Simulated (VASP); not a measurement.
These are LDA (Ceperley-Alder, Perdew-Zunger), VASP's LDA PAW potentials (set 64) (plane waves; VASP 6.6.1) values and carry that method's errors.

The input files of a VASP run:

INCAR:
```
SYSTEM = Cr
PREC = Accurate; ENCUT = 520; LREAL = .FALSE.
LASPH = .TRUE.
EDIFF = 1E-7; NELM = 100; ALGO = Normal
LMAXMIX = 4
ISMEAR = 1; SIGMA = 0.1
ISIF = 2
LWAVE = .FALSE.; LCHARG = .FALSE.
```

POSCAR:
```
Cr
1
    2.8436473704     0.0000000000     0.0000000000
    0.0000000000     2.8436473704     0.0000000000
    0.0000000000     0.0000000000     2.8436473704
Cr
2
Direct
  0.0000000000   0.0000000000   0.0000000000
  0.5000000000   0.5000000000   0.5000000000
```

KPOINTS:
```
Regular mesh
0
gamma
 13 13 13
```

POTCAR, in this order: Cr_pv (LDA.64 set). Program: vasp_std.

The run wrote:

**OUTCAR**
```
 ion  position               nearest neighbor table
   1  0.000  0.000  0.000-   2 2.46   2 2.46   2 2.46   2 2.46   2 2.46   2 2.46   2 2.46   2 2.46
  LATTYP: Found a simple cubic cell.
 ALAT       =     2.8436473704
 Subroutine PRICEL returns following result:
  LATTYP: Found a body centered cubic cell.
 ALAT       =     2.8436473704
 Subroutine GETGRP returns: Found 48 space group operations
The static configuration has the point symmetry O_h .
The dynamic configuration has the point symmetry O_h .
 Subroutine INISYM returns: Found 48 space group operations
 Subroutine IBZKPT returns following result:
 Found     84 irreducible k-points:

 Following reciprocal coordinates:
            Coordinates               Weight
  0.000000  0.000000  0.000000      1.000000
  0.076923  0.000000  0.000000      6.000000
  0.153846  0.000000  0.000000      6.000000
  0.230769  0.000000  0.000000      6.000000
  0.307692  0.000000  0.000000      6.000000
  0.384615  0.000000  0.000000      6.000000
  0.461538  0.000000  0.000000      6.000000
  0.076923  0.076923  0.000000     12.000000
  0.153846  0.076923  0.000000     24.000000
  0.230769  0.076923  0.000000     24.000000
  0.307692  0.076923  0.000000     24.000000
  0.384615  0.076923  0.000000     24.000000
  0.461538  0.076923  0.000000     24.000000
  0.153846  0.153846  0.000000     12.000000
  0.230769  0.153846  0.000000     24.000000
  0.307692  0.153846  0.000000     24.000000
  0.384615  0.153846  0.000000     24.000000
  0.461538  0.153846  0.000000     24.000000
  0.230769  0.230769  0.000000     12.000000
  0.307692  0.230769  0.000000     24.000000
  0.384615  0.230769  0.000000     24.000000
  0.461538  0.230769  0.000000     24.000000
  0.307692  0.307692  0.000000     12.000000
  0.384615  0.307692  0.000000     24.000000
...
```

File OSZICAR:
```
       N       E                     dE             d eps       ncg     rms          rms(c)
DAV:   1     0.231679094937E+03    0.23168E+03   -0.14261E+04  2688   0.184E+03
DAV:   2    -0.162795221278E+02   -0.24796E+03   -0.24614E+03  2816   0.502E+02
DAV:   3    -0.245941070107E+02   -0.83146E+01   -0.81553E+01  3472   0.104E+02
DAV:   4    -0.247177079646E+02   -0.12360E+00   -0.12303E+00  3344   0.127E+01
DAV:   5    -0.247203959699E+02   -0.26880E-02   -0.26880E-02  3760   0.139E+00    0.161E+01
DAV:   6    -0.212693761047E+02    0.34510E+01   -0.20801E+01  2840   0.546E+01    0.223E+00
DAV:   7    -0.212198461999E+02    0.49530E-01   -0.20176E-01  2848   0.583E+00    0.127E+00
DAV:   8    -0.211897421626E+02    0.30104E-01   -0.28075E-02  3544   0.238E+00    0.141E-01
DAV:   9    -0.211896511247E+02    0.91038E-04   -0.35098E-03  3024   0.719E-01    0.962E-02
DAV:  10    -0.211896040234E+02    0.47101E-04   -0.46081E-04  3400   0.241E-01    0.417E-02
DAV:  11    -0.211896074669E+02   -0.34435E-05   -0.25314E-05  4168   0.312E-02    0.980E-03
DAV:  12    -0.211896084233E+02   -0.95637E-06   -0.83134E-06  2920   0.298E-02    0.658E-03
DAV:  13    -0.211896084136E+02    0.97239E-08   -0.25258E-07  2304   0.594E-03
   1 F= -.21189608E+02 E0= -.21189833E+02  d E =0.674930E-03
```

### OUTCAR
```
------------------------ aborting loop because EDIFF is reached ----------------------------------------
  FORCE on cell =-STRESS in cart. coord.  units (eV):
  Direction    XX          YY          ZZ          XY          YZ          ZX
  --------------------------------------------------------------------------------------
  Total       -2.2258513     -2.2258513     -2.2258513      0.0000000      0.0000000     -0.0000000
  in kB     -155.0884668   -155.0884668   -155.0884668      0.0000000      0.0000000     -0.0000000
  external PRESSURE =    -155.0884668 kB  Pullay stress =       0.0000000 kB
  volume of cell :       22.99
      direct lattice vectors                 reciprocal lattice vectors
     2.843647370  0.000000000  0.000000000     0.351661043  0.000000000  0.000000000
     0.000000000  2.843647370  0.000000000     0.000000000  0.351661043  0.000000000
     0.000000000  0.000000000  2.843647370     0.000000000  0.000000000  0.351661043
 POSITION                                       TOTAL-FORCE (eV/Angst)
 -----------------------------------------------------------------------------------
      0.00000      0.00000      0.00000         0.000000      0.000000      0.000000
      1.42182      1.42182      1.42182        -0.000000     -0.000000     -0.000000
 -----------------------------------------------------------------------------------
    total drift:                                0.000000      0.000000     -0.000000
  FREE ENERGIE OF THE ION-ELECTRON SYSTEM (eV)
  ---------------------------------------------------
  free  energy   TOTEN  =       -21.1896084136 eV

  energy  without entropy=      -21.1902833437  energy(sigma->0) =      -21.18983339
```
(Selected blocks of OUTCAR.)

The crystal is non-magnetic bcc Cr in the two-atom cubic cell. This cell is one point of a volume scan, at 1.06 of the reference volume. The run is not spin-polarised, so no magnetic state was tried.
